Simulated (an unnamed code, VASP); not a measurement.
## One calculation of LaSeI, two programs

```
La Se I
1.0
     4.30531    0.00000    0.00000
    -2.15266    3.72851    0.00000
     0.00000    0.00000   32.00000
La Se I
1 1 1
Cartesian
  0.0000 0.0000 16.2575
  0.0000 2.4857 17.7491
  0.0000 2.4857 13.9934
```

Alike in both runs: task single point; functional PBE; dispersion D3(BJ); k mesh 9 × 9 × 1; occupations gaussian, width 0.02 eV; no spin polarisation.

|  | VASP | unnamed code |
| --- | --- | --- |
| version | VASP 6.6.1 | unnamed code |
| potentials or method | VASP PAW PBE potentials, release 64 (La, Se, I) | scalar-relativistic, plane waves, PAW |
| plane-wave cutoff (eV) | 520 | 420 |
| valence electrons in the cell | 24 | 44 |

|  | VASP | unnamed code | unnamed code less VASP |
| --- | --- | --- | --- |
| gap on the k mesh at the Fermi level (eV) | 2.41 | 2.40 | -0.002 |
| least direct gap on the mesh (eV) | 2.41 | 2.40 | -0.002 |
| dispersion energy (meV/atom) | -224.9 | -224.8 | +0.06 |

The two sets of potentials don't hold the same shells in valence. The unnamed code warned: «xc_potential_rough_in_thin_density».

Caveats: spin-orbit coupling is left out, which moves the levels of the heavy elements.

How long it took:

- unnamed code: 71 s of wall time on 2 threads of an AMD EPYC 7R43 (Zen 3), started by `dft run input.yaml --threads 2 --pin off --max-ram 4096MiB --backend cpu --events-out ev --progress --plain --runs-dir out`.

Each time is that of a single run on a host shared with other jobs, which can slow it. A time includes anything else that the run computed. The unnamed code was a development build.
